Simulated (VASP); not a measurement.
Method: LDA (Ceperley-Alder, Perdew-Zunger), VASP's LDA PAW potentials (set 64) (plane waves; VASP 6.6.1).

A VASP calculation is set up with these files.

### POSCAR
```
Ge
1
    5.5638841169     0.0000000000     0.0000000000
    0.0000000000     3.9932618288     0.0000000000
    0.0000000000     0.0000000000     3.9932618288
Ge
4
Direct
  0.0000000000   0.0000000000   0.0000000000
  0.2500000000   0.0000000000   0.5000000000
  0.5000000000   0.5000000000   0.5000000000
  0.7500000000   0.5000000000   0.0000000000
```

**KPOINTS**
```
Automatic mesh
0
Gamma
5 7 7
0 0 0
```

### INCAR
```
SYSTEM = Ge
PREC = Accurate; ENCUT = 400; LREAL = .FALSE.
LASPH = .TRUE.
EDIFF = 1E-6; NELM = 100; ALGO = Normal
LMAXMIX = 4
ISMEAR = 1; SIGMA = 0.1
IBRION = 2; NSW = 60; ISIF = 3
EDIFFG = -0.02
LWAVE = .FALSE.; LCHARG = .FALSE.
```

POTCAR, in this order: Ge_d (LDA.64 set). Program: vasp_std.

Output of the run:

### OSZICAR
```
       N       E                     dE             d eps       ncg     rms          rms(c)
DAV:   1     0.453360446318E+03    0.45336E+03   -0.25571E+04  2199   0.409E+03
DAV:   2     0.543417574489E+02   -0.39902E+03   -0.39317E+03  1980   0.762E+02
DAV:   3    -0.176762794361E+02   -0.72018E+02   -0.71447E+02  2284   0.201E+02
DAV:   4    -0.210623720896E+02   -0.33861E+01   -0.33818E+01  2211   0.527E+01
DAV:   5    -0.211301536783E+02   -0.67782E-01   -0.67769E-01  2347   0.818E+00    0.480E+00
DAV:   6    -0.208882377690E+02    0.24192E+00   -0.11347E-01  2216   0.227E+00    0.276E+00
DAV:   7    -0.207644232518E+02    0.12381E+00   -0.20410E-01  2103   0.248E+00    0.189E-01
DAV:   8    -0.207660276455E+02   -0.16044E-02   -0.13107E-02  2374   0.101E+00    0.843E-02
DAV:   9    -0.207661521947E+02   -0.12455E-03   -0.23953E-04  2343   0.102E-01    0.218E-02
DAV:  10    -0.207661448754E+02    0.73193E-05   -0.17362E-05  2447   0.555E-02    0.122E-02
DAV:  11    -0.207661445909E+02    0.28449E-06   -0.26978E-06  1655   0.181E-02
   1 F= -.20766145E+02 E0= -.20766232E+02  d E =-.207661E+02
       N       E                     dE             d eps       ncg     rms          rms(c)
DAV:   1    -0.207738838510E+02   -0.77390E-02   -0.13306E-01  2223   0.287E+00    0.560E-01
DAV:   2    -0.207698435536E+02    0.40403E-02   -0.89938E-03  2340   0.183E+00    0.347E-01
DAV:   3    -0.207671223551E+02    0.27212E-02   -0.27052E-03  3532   0.117E+00    0.242E-02
DAV:   4    -0.207672495118E+02   -0.12716E-03   -0.14360E-03  2139   0.420E-01    0.220E-02
DAV:   5    -0.207672507434E+02   -0.12316E-05   -0.26603E-05  2398   0.526E-02    0.209E-02
DAV:   6    -0.207672546324E+02   -0.38890E-05   -0.72180E-07  1267   0.208E-02    0.181E-02
DAV:   7    -0.207672468138E+02    0.78186E-05   -0.10495E-05  2547   0.666E-02    0.161E-02
DAV:   8    -0.207672470946E+02   -0.28082E-06   -0.29178E-06  1755   0.220E-02
   2 F= -.20767247E+02 E0= -.20767297E+02  d E =-.110250E-02
       N       E                     dE             d eps       ncg     rms          rms(c)
DAV:   1    -0.207772511899E+02   -0.10004E-01   -0.18984E-01  2216   0.343E+00    0.671E-01
DAV:   2    -0.207714695157E+02    0.57817E-02   -0.12919E-02  2307   0.219E+00    0.416E-01
DAV:   3    -0.207675897836E+02    0.38797E-02   -0.38915E-03  3539   0.139E+00    0.292E-02
DAV:   4    -0.207677684629E+02   -0.17868E-03   -0.20271E-03  2121   0.501E-01    0.261E-02
DAV:   5    -0.207677700302E+02   -0.15673E-05   -0.38313E-05  2370   0.632E-02    0.246E-02
DAV:   6    -0.207677751080E+02   -0.50778E-05   -0.96986E-07  1383   0.262E-02    0.208E-02
DAV:   7    -0.207677645713E+02    0.10537E-04   -0.14906E-05  2525   0.765E-02    0.164E-02
DAV:   8    -0.207677649420E+02   -0.37064E-06   -0.37492E-06  1889   0.244E-02
   3 F= -.20767765E+02 E0= -.20767793E+02  d E =-.162035E-02
       N       E                     dE             d eps       ncg     rms          rms(c)
DAV:   1    -0.207955698910E+02   -0.27805E-01   -0.40764E-01  2660   0.973E+00    0.102E+00
DAV:   2    -0.207748172915E+02    0.20753E-01   -0.40254E-02  2537   0.314E+00    0.521E-01
DAV:   3    -0.207675915564E+02    0.72257E-02   -0.13585E-02  2639   0.165E+00    0.122E-01
DAV:   4    -0.207671809950E+02    0.41056E-03   -0.22474E-03  2403   0.675E-01    0.446E-02
DAV:   5    -0.207671711345E+02    0.98605E-05   -0.12292E-04  2382   0.129E-01    0.229E-02
DAV:   6    -0.207671702243E+02    0.91026E-06   -0.17557E-05  2306   0.626E-02    0.109E-03
DAV:   7    -0.207671702561E+02   -0.31789E-07   -0.56668E-07  1120   0.792E-03
   4 F= -.20767170E+02 E0= -.20767256E+02  d E =0.594686E-03
       N       E                     dE             d eps       ncg     rms          rms(c)
DAV:   1    -0.207839424972E+02   -0.16772E-01   -0.23616E-01  2668   0.753E+00    0.763E-01
DAV:   2    -0.207721535190E+02    0.11789E-01   -0.22588E-02  2551   0.234E+00    0.392E-01
DAV:   3    -0.207680254656E+02    0.41281E-02   -0.79004E-03  2640   0.125E+00    0.899E-02
DAV:   4    -0.207677935924E+02    0.23187E-03   -0.13108E-03  2363   0.517E-01    0.332E-02
DAV:   5    -0.207677875534E+02    0.60390E-05   -0.74105E-05  2354   0.103E-01    0.173E-02
DAV:   6    -0.207677868601E+02    0.69338E-06   -0.10834E-05  2207   0.493E-02    0.856E-04
DAV:   7    -0.207677868786E+02   -0.18572E-07   -0.36882E-07  1055   0.647E-03
   5 F= -.20767787E+02 E0= -.20767825E+02  d E =-.219367E-04
```

**OUTCAR**
```
------------------------ aborting loop because EDIFF is reached ----------------------------------------
  FORCE on cell =-STRESS in cart. coord.  units (eV):
  Direction    XX          YY          ZZ          XY          YZ          ZX
  --------------------------------------------------------------------------------------
  Total       -0.0074657      0.0173801      0.0173801     -0.0000000      0.0000000      0.0000000
  in kB       -0.1351263      0.3145749      0.3145749     -0.0000000      0.0000000      0.0000000
  external PRESSURE =       0.1646745 kB  Pullay stress =       0.0000000 kB
  volume of cell :       88.52
      direct lattice vectors                 reciprocal lattice vectors
     5.605376202 -0.000000000  0.000000000     0.178400158 -0.000000000  0.000000000
     0.000000000  3.973899918  0.000000000     0.000000000  0.251641969  0.000000000
     0.000000000  0.000000000  3.973899918     0.000000000  0.000000000  0.251641969
 POSITION                                       TOTAL-FORCE (eV/Angst)
 -----------------------------------------------------------------------------------
      0.00000     -0.00000      0.00000        -0.000000     -0.000000      0.000000
      1.40134     -0.00000      1.98695         0.000000      0.000000     -0.000000
      2.80269      1.98695      1.98695        -0.000000     -0.000000     -0.000000
      4.20403      1.98695      0.00000         0.000000      0.000000     -0.000000
 -----------------------------------------------------------------------------------
    total drift:                                0.000000      0.000000      0.000000
  FREE ENERGIE OF THE ION-ELECTRON SYSTEM (eV)
  ---------------------------------------------------
  free  energy   TOTEN  =       -20.7677868786 eV

  energy  without entropy=      -20.7679002554  energy(sigma->0) =      -20.76782467

 reached required accuracy - stopping structural energy minimisation
```
(Selected blocks of OUTCAR.)

**CONTCAR**
```
Ge
   1.00000000000000
     5.6053762021392304   -0.0000000000000000    0.0000000000000000
     0.0000000000000000    3.9738999178188719    0.0000000000000000
     0.0000000000000000    0.0000000000000000    3.9738999178188719
  Ge
     4
Direct
     0.0000000000000000    0.0000000000000000    0.0000000000000000
     0.2500000000000000    0.0000000000000000    0.5000000000000000
     0.5000000000000000    0.5000000000000000    0.5000000000000000
     0.7500000000000000    0.5000000000000000    0.0000000000000000
```

**OUTCAR**
```
 val. band max:        4.9609636606   @ k =   0.0000   0.0000   0.0000

 cond. band min:       5.0128430007   @ k =   0.0000   0.0000   0.0000


 Fermi energy:         5.0030413821

 k-point     1 :       0.0000    0.0000    0.0000
  band No.  band energies     occupation
      1     -20.0537      2.00000
      2     -20.0537      2.00000
      3     -20.0189      2.00000
      4     -20.0189      2.00000
      5     -20.0181      2.00000
      6     -19.9808      2.00000
      7     -19.9796      2.00000
      8     -19.9635      2.00000
      9     -19.9635      2.00000
     10     -19.8564      2.00000
     11     -19.8564      2.00000
     12     -19.7980      2.00000
     13     -19.7980      2.00000
     14     -19.7582      2.00000
     15     -19.7582      2.00000
     16     -19.7558      2.00000
     17     -19.7430      2.00000
     18     -19.7404      2.00000
     19     -19.6996      2.00000
     20     -19.6996      2.00000
     21      -8.0302      2.00000
     22      -4.0541      2.00000
     23      -4.0541      2.00000
     24       1.7809      2.00000
     25       1.7809      2.00000
     26       4.9419      1.85000
     27       4.9419      1.85000
     28       4.9610      1.64708
     29       5.0128      0.83498
     30       5.5708     -0.00000
     31       5.5708     -0.00000
     32       7.4756      0.00000
     33       7.4895      0.00000

 k-point     2 :       0.2000    0.0000    0.0000
  band No.  band energies     occupation
      1     -20.0509      2.00000
      2     -20.0509      2.00000
      3     -20.0244      2.00000
      4     -20.0225      2.00000
      5     -20.0225      2.00000
      6     -19.9974      2.00000
      7     -19.9731      2.00000
      8     -19.9636      2.00000
      9     -19.9206      2.00000
     10     -19.8936      2.00000
     11     -19.8407      2.00000
     12     -19.8199      2.00000
     13     -19.7827      2.00000
     14     -19.7619      2.00000
     15     -19.7519      2.00000
...
```

The compound is Ge in the diamond structure. This run relaxes it. The cell is a tetragonal setting of the cubic crystal, in which the long axis should be √2 times the short ones. The run keeps only tetragonal symmetry, and the small departure from √2 at the end, with the split it causes at the top of the valence band, is an artefact of the coarse, uneven k-mesh and the loose stopping threshold, not a real distortion of Ge. The start is the result of an earlier pass.
